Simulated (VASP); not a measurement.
**VASP 6.6.1 run: LuScO₃**

INCAR

```
LASPH = .TRUE.
MAGMOM = 2 2 -2 2 2
LWAVE = .FALSE.
NSW = 0
LCHARG = .FALSE.
GGA = PE
EDIFF = 1E-7
SIGMA = 0.3
ISMEAR = 0
ENCUT = 520
NELM = 120
IBRION = -1
ISPIN = 2
ISIF = 2
PREC = Accurate
LREAL = .FALSE.
NBANDS = 27
```

KPOINTS

```
KPOINTS created by Atomic Simulation Environment
0
Gamma
6 6 6
0 0 0
```

POSCAR

```
Lu Sc O
 1.0000000000000000
     3.8664571302000001    0.0000000000000000    0.0000000000000000
     0.0000000000000000    3.8664571302000001    0.0000000000000000
     0.0000000000000000    0.0000000000000000    3.8664571302000001
 Lu  Sc  O
   1   1   3
Cartesian
  0.0000000000000000  0.0000000000000000  0.0000000000000000
  1.9332285650999999  1.9332285650999999  1.9332285650999999
  1.9332285650999999  1.9332285650999999  0.0000000000000000
  1.9332285650999999  0.0000000000000000  1.9332285650999999
  0.0000000000000000  1.9332285650999999  1.9332285650999999
```

The recommended PBE PAW datasets give the neutral cell 38 valence electrons.

Command

```
mpirun -np 1 vasp_std
```

Predict the outcome of this run.

It converged. Results: pressure 19.3 GPa; magnetic moment of the cell 0.00 μB.

OSZICAR

```
N       E                     dE             d eps       ncg     rms          rms(c)
DAV:   1     0.410694246078E+03    0.41069E+03   -0.18743E+04  6507   0.169E+03
DAV:   2     0.888160836222E+01   -0.40181E+03   -0.38878E+03  6921   0.675E+02
DAV:   3    -0.409647091538E+02   -0.49846E+02   -0.48320E+02  7632   0.217E+02
DAV:   4    -0.427515961086E+02   -0.17869E+01   -0.17777E+01  7464   0.336E+01
DAV:   5    -0.427975417242E+02   -0.45946E-01   -0.45844E-01  6986   0.474E+00    0.369E+01
DAV:   6    -0.397780020962E+02    0.30195E+01   -0.37917E+01  7632   0.547E+01    0.175E+01
DAV:   7    -0.399579271450E+02   -0.17993E+00   -0.26229E+00  7520   0.148E+01    0.119E+01
DAV:   8    -0.398713542225E+02    0.86573E-01   -0.39339E-01  7392   0.653E+00    0.595E+00
DAV:   9    -0.398834238030E+02   -0.12070E-01   -0.62653E-02  7672   0.341E+00    0.106E+00
DAV:  10    -0.398836890661E+02   -0.26526E-03   -0.17039E-02  6952   0.115E+00    0.495E-01
DAV:  11    -0.398834194079E+02    0.26966E-03   -0.36551E-03  7376   0.727E-01    0.232E-01
DAV:  12    -0.398835419514E+02   -0.12254E-03   -0.58142E-04  7000   0.218E-01    0.286E-02
DAV:  13    -0.398835559218E+02   -0.13970E-04   -0.38624E-05  7552   0.788E-02    0.224E-02
DAV:  14    -0.398835577490E+02   -0.18272E-05   -0.38357E-06  6872   0.189E-02    0.968E-03
DAV:  15    -0.398835587710E+02   -0.10220E-05   -0.10485E-06  6623   0.866E-03    0.346E-03
DAV:  16    -0.398835590100E+02   -0.23895E-06   -0.22702E-07  5012   0.411E-03    0.940E-04
DAV:  17    -0.398835590350E+02   -0.25069E-07   -0.23959E-08  3191   0.278E-03
   1 F= -.39883559E+02 E0= -.39883559E+02  d E =-.251442E-10  mag=    -0.0000
```

On sound settings PBE gives a gap of 2.63 eV on its mesh and a pressure of 19.3 GPa for the intended cell.

Timing: the VASP run behind this (5 atoms in its input) took 2.1 min of wall time on one MPI rank of Intel Xeon Platinum 8488C. The host was shared with other jobs.
